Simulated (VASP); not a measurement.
Here is the system:

```
TlCl
1.0
    3.84000     0.00000     0.00000
    0.00000     3.84000     0.00000
    0.00000     0.00000     3.84000
Tl Cl
1 1
Direct
  0.00000   0.00000   0.00000
  0.50000   0.50000   0.50000
```

Method: LDA (Ceperley-Alder, Perdew-Zunger), VASP's LDA PAW potentials (set 64) (plane waves; VASP). Numerical set-up: 300 eV cut-off, 7×7×7 Γ-centred mesh, Fermi-Dirac smearing of 0.010 eV, potentials Tl_d Cl.

At this cut-off the stress carries a Pulay error, which pulls relaxed volumes low.

Question: Give the stress tensor in GPa (positive for a compressed cell).

Answer: 
```
-3.69   0.00   0.00
 0.00  -3.69   0.00
 0.00   0.00  -3.69
```
The pressure is its mean diagonal, -3.69 GPa.

The structure is a typed TlCl crystal (Pm-3m). The cell was not relaxed at this level.
